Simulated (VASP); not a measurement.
# BeTlF3 (Cm) in VASP: further runs

BeTlF3 is run at these levels: LDA, PBE; tasks: single point.

Program: VASP 6.6.1. These are calculated values, not measurements. Logs are shortened: lines on timing, memory, paths and dates and some standing lists are left out, and cuts for length are marked.

## 1. The cell of the first run

The structure is monoclinic, space group Cm (No. 8). Conventional cell: a = 7.021 Å, b = 5.995 Å, c = 4.598 Å, α = 90.00°, β = 101.84°, γ = 90.00°. Within 2.0 Å of Be (site symmetry m) lie 3 F at 1.48 Å. Tl (site symmetry m) has 9 F at 2.74 to 3.22 Å and 3 Be at 3.66 to 3.67 Å within 3.7 Å. F (site symmetry 1) has 1 Be at 1.48 Å within 2.0 Å. F (site symmetry m) has 1 Be at 1.48 Å within 2.0 Å.

## 2. Single point, LDA

The input, INCAR:

```
ALGO = Normal ; EDIFF = 1E-7
ENCUT = 520 ; ISIF = 2
ISMEAR = 0 ; LASPH = T
LCHARG = F ; LREAL = F
LWAVE = F ; NBANDS = 26
NELM = 100 ; PREC = Accurate
SIGMA = 0.01
```

The input, KPOINTS:

```
k-points
0
Gamma
  6 6 6
```

The input, POSCAR:

```
BeTlF3
1.0
    3.4926310788     -2.9973235353      0.3516029841
    3.4926310788      2.9973235353      0.3516029841
    0.4879477759      0.0000000000      4.5715656620
Be Tl F
1 1 3
Direct
    0.6015349226      0.6015349226      0.5892729429
    0.0678790014      0.0678790014      1.0543544266
    0.4667041194     -0.1054969400      0.4541393243
    0.4659648966      0.4659648966      0.8824709818
   -0.1054969400      0.4667041194      0.4541393243
```

Potentials or basis: VASP PAW LDA potentials, release 64 (Be, Tl_d, F).

Launch:

```sh
cat potpaw_LDA.64/Be/POTCAR potpaw_LDA.64/Tl_d/POTCAR potpaw_LDA.64/F/POTCAR > POTCAR
mpirun -np 1 vasp_std > vasp.out
```

OUTCAR:

```text
EDIFF = 1E-7
   ENCUT = 520
   ISIF = 2
   ISMEAR = 0
   LASPH = T
   LREAL = F
   NELM = 100
   PREC = Accurate

 ion  position               nearest neighbor table
   1  0.602  0.602  0.589-   4 1.48   3 1.48   5 1.48
   2  0.068  0.068  0.054-   4 2.74   3 2.75   5 2.75
   3  0.467  0.895  0.454-   1 1.48   2 2.75
   4  0.466  0.466  0.882-   1 1.48   2 2.74
   5  0.895  0.467  0.454-   1 1.48   2 2.75

  LATTYP: Found a base centered monoclinic cell.
 ALAT       =     7.0205687835
 B/A-ratio  =     0.8538691459
 C/A-ratio  =     0.6548661086
 COS(beta)  =    -0.2051967392

  Lattice vectors:

 A1 = (  -3.4926310788,   2.9973235353,  -0.3516029841)
 A2 = (  -3.4926310788,  -2.9973235353,  -0.3516029841)
 A3 = (   0.4879477759,   0.0000000000,   4.5715656620)

Analysis of symmetry for initial positions (statically):
=====================================================================
 Subroutine PRICEL returns:
 Original cell was already a primitive cell.

 Routine SETGRP: Setting up the symmetry group for a
 base centered monoclinic supercell.

 Subroutine GETGRP returns: Found  2 space group operations
 (whereof  2 operations were pure point group operations)
 out of a pool of  4 trial point group operations.

The static configuration has the point symmetry C_1h.

Analysis of symmetry for dynamics (positions and initial velocities):
=====================================================================
 Subroutine PRICEL returns:
 Original cell was already a primitive cell.

 Routine SETGRP: Setting up the symmetry group for a
 base centered monoclinic supercell.

 Subroutine GETGRP returns: Found  2 space group operations
 (whereof  2 operations were pure point group operations)
 out of a pool of  4 trial point group operations.

The dynamic configuration has the point symmetry C_1h.

 Subroutine INISYM returns: Found  2 space group operations
 (whereof  2 operations are pure point group operations),
 and found     1 'primitive' translations

----------------------------------------------------------------------------------------

                                     Primitive cell

  volume of cell :      94.6868

[... 92 lines left out ...]
   ENCUT  =  520.0 eV  38.22 Ry    6.18 a.u.   8.58  8.58  8.55*2*pi/ulx,y,z
   NELM   =    100;   NELMIN=  2; NELMDL= -5     # of ELM steps
   EDIFF  = 0.1E-06   stopping-criterion for ELM
   LREAL  =      F    real-space projection
   EDIFFG = 0.1E-05   stopping-criterion for IOM
   NSW    =      0    number of steps for IOM
   IBRION =     -1    ionic relax: 0-MD 1-quasi-New 2-CG
   NFREE  =      0    steps in history (QN), initial steepest desc. (CG)
   ISIF   =      2    stress and relaxation
   ISYM   =      2    0-nonsym 1-usesym 2-fastsym
   POTIM  = 0.5000    time-step for ionic-motion
   TEBEG  =    0.0;   TEEND  =   0.0 temperature during run
   PSTRESS=    0.0 pullay stress
   NELECT =      36.0000    total number of electrons
   NUPDOWN=      -1.0000    fix difference up-down
   EMIN   =  10.00;   EMAX   =-10.00  energy-range for DOS
   EFERMI =   0.00;   METHOD = LEGACY
   ISMEAR =     0;   SIGMA  =   0.01  broadening in eV -4-tet -1-fermi 0-gaus
   EFERMI_NEDOS =   21; number of points for ismear=-14 and -15
   IALGO  =     38    algorithm
   IMIX   =      4    mixing-type and parameters
     AMIX     =   0.40;   BMIX     =  1.00
     AMIX_MAG =   1.60;   BMIX_MAG =  1.00
  volume/ion in A,a.u.               =      18.94       127.80
  Fermi-wavevector in a.u.,A,eV,Ry     =   1.185985  2.241186 19.137413  1.406560
  Thomas-Fermi vector in A             =   2.322167
   LORBIT       =      0    0 simple, 1 ext, 2 COOP (PROOUT), +10 PAW based schemes
   GGA     = CA    functional components
   LHFCALC =     F    Hartree Fock is set to
   AEXX    =    0.0000 exact exchange contribution
   IVDW    =     0    specifies the selected vdW correction
   LEPSILON=     F    determine dielectric tensor
   LRPA    =     F    only Hartree local field effects (RPA)
 non-spin polarized calculation
 Gauss-broadening in eV      SIGMA  =   0.01
  energy-cutoff  :      520.00
  volume of cell :       94.69
 maximum number of plane-waves:      2564
 NGX is ok and might be reduce to    36
   NGX = 17   NGY = 17   NGZ = 17

 number of electron      35.9999995 magnetization

 Free energy of the ion-electron system (eV)
  ---------------------------------------------------
  ext. energy  EPLUGINS =         0.00000000
  ---------------------------------------------------
  free energy    TOTEN  =       -26.62038543 eV

  energy without entropy =      -26.62038543  energy(sigma->0) =      -26.62038543

 E-fermi :  -2.0542     XC(G=0):  -8.5608

 val. band max:       -2.1137313839   @ k =  -0.1667   0.1667   0.5000
 cond. band min:       2.6550077033   @ k =   0.5000  -0.0000  -0.0000
 fundamental gap:      4.7687390871
 Fermi energy:        -2.0542088244

 k-point     1 :       0.0000    0.0000    0.0000
  band No.  band energies     occupation
      1     -22.5567      2.00000
      2     -22.2107      2.00000
      3     -22.2085      2.00000
      4      -9.9413      2.00000
      5      -9.9404      2.00000
      6      -9.9057      2.00000
[... 685 lines left out ...]
     25      10.5128      0.00000
     26      11.9118      0.00000

 [... further k-points ...]

------------------------ aborting loop because EDIFF is reached ----------------------------------------

  FORCE on cell =-STRESS in cart. coord.  units (eV):
  Direction    XX          YY          ZZ          XY          YZ          ZX
  --------------------------------------------------------------------------------------
  -------------------------------------------------------------------------------------
  Total       -2.2109144     -2.9070876     -2.5485549      0.0000000      0.0000000      0.4958374
  in kB      -37.4104538    -49.1902664    -43.1236035      0.0000000      0.0000000      8.3899684
  external PRESSURE =     -43.2414412 kB  Pullay stress =       0.0000000 kB

 VOLUME and BASIS-vectors are now :
 -----------------------------------------------------------------------------
  energy-cutoff  :      520.00
  volume of cell :       94.69
      direct lattice vectors                 reciprocal lattice vectors
     3.492631079 -2.997323535  0.351602984     0.144713503 -0.166815492 -0.015446050
     3.492631079  2.997323535  0.351602984     0.144713503  0.166815492 -0.015446050
     0.487947776  0.000000000  4.571565662    -0.022260076  0.000000000  0.221119378

 POSITION                                       TOTAL-FORCE (eV/Angst)
 -----------------------------------------------------------------------------------
      4.48941      0.00000      3.11690         0.017585      0.000000      0.012028
      0.50067      0.00000      0.29622         0.208877      0.000000      0.144029
      4.97579      1.28225      2.55473        -0.155682     -0.237204      0.060423
      3.68549      0.00000      4.36194         0.084902      0.000000     -0.276903
      4.97579     -1.28225      2.55473        -0.155682      0.237204      0.060423
 -----------------------------------------------------------------------------------
    total drift:                                0.000539      0.000000      0.000034

  FREE ENERGIE OF THE ION-ELECTRON SYSTEM (eV)
  ---------------------------------------------------
  free  energy   TOTEN  =       -26.6203854298 eV

  energy  without entropy=      -26.6203854298  energy(sigma->0) =      -26.62038543
```

Run time: 48 s. Hardware: 1 thread of Intel Xeon 6975P-C (Granite Rapids), shared host; peak memory 0.27 GiB.

What came out:

* Free energy: -26.6204 eV
* Pressure: -4.3 GPa
* Largest force: 0.290 eV/Å
* Band gap on the k mesh: 4.77 eV (least direct gap 4.80 eV)

Forces on the atoms (eV/Å):
```
Be   0.018  0.000  0.012
Tl   0.209  0.000  0.144
F   -0.156 -0.237  0.060
F    0.085  0.000 -0.277
F   -0.156  0.237  0.060
```

Levels at points of the mesh, in eV from the valence-band top:
```
           k point  band 15  band 16  band 17  band 18  band 19  band 20  band 21  band 22
(0.00, 0.00, 0.00)    -1.53    -1.41    -1.41    -0.93     7.46     7.48     7.77     7.95
(0.50, 0.00, 0.00)    -1.51    -1.50    -0.98    -0.03     4.77     7.79     7.92     8.97
(0.50, 0.50, 0.00)    -1.74    -1.33    -0.98    -0.05     5.72     6.19     7.98     9.00
(0.00, 0.00, 0.50)    -1.51    -1.50    -0.99    -0.03     4.77     7.78     7.91     8.97
(0.50, 0.00, 0.50)    -1.74    -1.33    -0.98    -0.05     5.72     6.19     7.96     9.02
(0.50, 0.50, 0.50)    -1.29    -1.29    -0.82    -0.49     5.87     6.85     6.86     8.84
```

Caveat: the cell stands under tension; spin-orbit coupling is left out, which moves the levels of the heavy elements.

## 3. Single point, PBE

The input, INCAR:

```
SYSTEM = BeTlF3
PREC = Accurate ; ENCUT = 520
EDIFF = 1E-6 ; ISMEAR = 0
SIGMA = 0.01 ; LREAL = .False.
LASPH = .True. ; NELM = 100
ALGO = Normal ; ISIF = 2
LWAVE = .False. ; LCHARG = .False.
GGA = PE ; NBANDS = 26
```

The input, KPOINTS:

```
Automatic mesh
0
Gamma
  6 8 8
  0 0 0
```

The input, POSCAR:

```
BeTlF3
1.0
    4.5975325590      0.0000000000      0.0000000000
    0.0000000000      5.9946470710      0.0000000000
    0.7202989110      2.9973235350      3.4355881580
Be Tl F
1 1 3
Direct
    0.5892729429      0.3984650774      0.2030698452
    0.0543544266      0.9321209986      0.1357580028
    0.4541393243      0.1054969400      0.3612071794
    0.8824709818      0.5340351034      0.9319297932
    0.4541393243      0.5332958806      0.3612071794
```

Potentials or basis: VASP PAW PBE potentials, release 64 (Be, Tl_d, F).

Launch:

```sh
cat potpaw_PBE.64/Be/POTCAR potpaw_PBE.64/Tl_d/POTCAR potpaw_PBE.64/F/POTCAR > POTCAR
mpirun -np 1 vasp_std > vasp.out
```

It took 99 s on 1 thread of Intel Xeon 6975P-C (Granite Rapids), shared host; peak memory 0.41 GiB.

It converged, with:

- Free energy: -24.5272 eV
- Pressure: -0.1 GPa
- Largest force: 0.041 eV/Å
- Band gap on the k mesh: 5.01 eV (least direct gap 5.04 eV)

Forces in eV/Å, atoms in the order of the input:
```
Be  -0.009  0.000 -0.009
Tl   0.005  0.000  0.006
F   -0.014 -0.035  0.014
F    0.032  0.000 -0.026
F   -0.014  0.035  0.014
```

Stress tensor (GPa, compression positive):
```
-0.10  0.00 -0.06
 0.00 -0.05  0.00
-0.06  0.00 -0.12
```

Levels at points of the mesh, in eV from the valence-band top:
```tsv
k point	band 16	band 17	band 18	band 19	band 20	band 21
(0.00, 0.00, 0.00)	-1.41	-1.41	-0.93	7.66	7.68	7.95
(0.50, 0.00, 0.00)	-1.50	-0.99	-0.03	5.01	7.97	8.09
(0.00, 0.50, 0.00)	-1.50	-0.99	-0.03	5.01	7.97	8.10
(0.50, 0.50, 0.00)	-1.33	-0.98	-0.05	5.93	6.41	8.14
(0.00, 0.00, 0.50)	-1.33	-0.98	-0.05	5.93	6.40	8.16
(0.50, 0.00, 0.50)	-1.29	-0.83	-0.46	6.08	7.05	7.07
```

Caveat: spin-orbit coupling is left out, which moves the levels of the heavy elements. A k mesh can miss the band edges.
